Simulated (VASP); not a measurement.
Calculation: vdW-DF2, VASP's PBE PAW potentials (set 64) (plane waves; VASP).

The input files of a VASP run:

INCAR:
```
SYSTEM = PtTe2
PREC = Accurate; ENCUT = 520; LREAL = .False.
LASPH = .True.
EDIFF = 1E-7; NELM = 100; ALGO = Normal
LMAXMIX = 6
ISMEAR = -5
GGA = ML; LUSE_VDW = .True.; AGGAC = 0.0
ZAB_VDW = -1.8867
ISIF = 2
LWAVE = .False.; LCHARG = .True.; LORBIT = 11
NEDOS = 601
LEFG = .True.
```

### POSCAR
```
PtTe2
1
    2.0983293442    -3.6344126123     0.0000000000
    2.0983293442     3.6344126123     0.0000000000
    0.0000000000     0.0000000000     5.8544893245
Te Pt
2 1
Direct
  0.3333330000   0.6666670000   0.2452295763
  0.6666670000   0.3333330000   0.7547704237
  0.0000000000   0.0000000000   0.0000000000
```

KPOINTS:
```
K-points
0
gamma
 10 10 6
```

POTCAR, in this order: Te Pt (PBE.64 set). Program: vasp_std.

Output of the run:

**OSZICAR**
```
       N       E                     dE             d eps       ncg     rms          rms(c)
DAV:   1     0.116425611031E+03    0.11643E+03   -0.91056E+03  2176   0.122E+03
DAV:   2    -0.878177839280E+00   -0.11730E+03   -0.11485E+03  2790   0.210E+02
DAV:   3    -0.591693739580E+01   -0.50388E+01   -0.50107E+01  2713   0.462E+01
DAV:   4    -0.599185441758E+01   -0.74917E-01   -0.74924E-01  3081   0.598E+00
DAV:   5    -0.599246628980E+01   -0.61187E-03   -0.61147E-03  2755   0.467E-01    0.924E+00
DAV:   6    -0.580828589702E+01    0.18418E+00   -0.36326E+00  2209   0.174E+01    0.657E+00
DAV:   7    -0.559708962906E+01    0.21120E+00   -0.77824E-01  2188   0.902E+00    0.299E+00
DAV:   8    -0.559375124479E+01    0.33384E-02   -0.92428E-02  2489   0.217E+00    0.971E-01
DAV:   9    -0.559085327816E+01    0.28980E-02   -0.19807E-02  2447   0.140E+00    0.432E-01
DAV:  10    -0.559151153378E+01   -0.65826E-03   -0.24091E-03  2594   0.385E-01    0.725E-02
DAV:  11    -0.559160079362E+01   -0.89260E-04   -0.25275E-04  2454   0.157E-01    0.522E-02
DAV:  12    -0.559160274455E+01   -0.19509E-05   -0.37408E-05  2454   0.483E-02    0.381E-02
DAV:  13    -0.559157727630E+01    0.25468E-04   -0.68904E-06  2314   0.210E-02    0.727E-03
DAV:  14    -0.559156989112E+01    0.73852E-05   -0.12972E-06  2671   0.102E-02    0.185E-03
DAV:  15    -0.559156923870E+01    0.65242E-06   -0.69517E-08  1199   0.238E-03    0.746E-04
DAV:  16    -0.559156842350E+01    0.81519E-06   -0.25673E-08  1143   0.153E-03    0.470E-04
DAV:  17    -0.559156842874E+01   -0.52316E-08   -0.53589E-09  1108   0.570E-04
   1 F= -.55915684E+01 E0= -.55915684E+01  d E =0.000000E+00
```

File OUTCAR:
```
------------------------ aborting loop because EDIFF is reached ----------------------------------------
  FORCE on cell =-STRESS in cart. coord.  units (eV):
  Direction    XX          YY          ZZ          XY          YZ          ZX
  --------------------------------------------------------------------------------------
  Total       -0.0597372     -0.0597371      0.1160161      0.0000000      0.0000000     -0.0000000
  in kB       -1.0718357     -1.0718354      2.0816230      0.0000000      0.0000000     -0.0000000
  external PRESSURE =      -0.0206827 kB  Pullay stress =       0.0000000 kB
  volume of cell :       89.29
      direct lattice vectors                 reciprocal lattice vectors
     2.098329344 -3.634412612  0.000000000     0.238284806 -0.137573813  0.000000000
     2.098329344  3.634412612  0.000000000     0.238284806  0.137573813  0.000000000
     0.000000000  0.000000000  5.854489325     0.000000000  0.000000000  0.170809091
  FREE ENERGIE OF THE ION-ELECTRON SYSTEM (eV)
  ---------------------------------------------------
  free  energy   TOTEN  =        -5.5915684287 eV

  energy  without entropy=       -5.5915684287  energy(sigma->0) =       -5.59156843

 total charge

# of ion       s       p       d       tot
------------------------------------------
    1        1.426   1.856   0.041   3.323
    2        1.426   1.856   0.041   3.323
    3        0.638   0.486   8.029   9.153
--------------------------------------------------
tot          3.490   4.199   8.111  15.800

 Electric field gradients after diagonalization (V/A^2)
 (convention: |V_zz| > |V_xx| > |V_yy|)
----------------------------------------------------------------------
 ion       V_xx      V_yy      V_zz     asymmetry (V_yy - V_xx)/ V_zz
----------------------------------------------------------------------
   1       8.383     8.382   -16.764       0.000
   2       8.383     8.382   -16.764       0.000
   3     -42.416   -42.414    84.830       0.000
```
(Selected blocks of OUTCAR.)

File OUTCAR:
```
 val. band max:        6.3418521733   @ k =   0.1000   0.1000   0.0000

 cond. band min:       6.1287553141   @ k =  -0.2000   0.5000   0.1667


 Fermi energy:         6.2549866989

 k-point     1 :       0.0000    0.0000    0.0000
  band No.  band energies     occupation
      1      -6.4999      2.00000
      2      -4.4701      2.00000
      3       0.7508      2.00000
      4       1.5287      2.00000
      5       1.5287      2.00000
      6       3.1013      2.00000
      7       3.1013      2.00000
      8       3.8915      2.00000
      9       5.7938      2.00000
     10       5.7938      2.00000
     11       6.9546      0.00000
     12       7.3257      0.00000
     13       7.3257      0.00000
     14       9.4463      0.00000
     15       9.8235      0.00000

 k-point     2 :       0.1000    0.0000    0.0000
  band No.  band energies     occupation
      1      -6.4157      2.00000
      2      -4.4871      2.00000
      3       0.8527      2.00000
      4       1.5662      2.00000
      5       1.5734      2.00000
      6       3.0220      2.00000
      7       3.0596      2.00000
      8       3.7858      2.00000
      9       5.2636      2.00000
     10       5.6232      2.00000
     11       6.5603      0.04746
     12       7.3559      0.00000
     13       7.3947      0.00000
     14       9.9548      0.00000
     15      10.3698      0.00000

 k-point     3 :       0.2000    0.0000    0.0000
  band No.  band energies     occupation
      1      -6.1749      2.00000
      2      -4.5390      2.00000
      3       1.1309      2.00000
      4       1.6919      2.00000
      5       1.6937      2.00000
      6       2.6363      2.00000
      7       2.9777      2.00000
      8       3.5060      2.00000
      9       4.5896      2.00000
     10       5.1882      2.00000
     11       5.7486      2.17211
     12       7.3576      0.00000
     13       7.5693      0.00000
     14      10.1080      0.00000
     15      11.2131      0.00000
...
```

For a metal the tetrahedron method with Blöchl corrections gives inexact stress and forces. Unless said otherwise, spin-orbit coupling is left out, though it shifts the bands of the heavy elements here.

The compound is PtTe2 in the 1T layered structure. It was relaxed first, which changed the volume by +22 %.
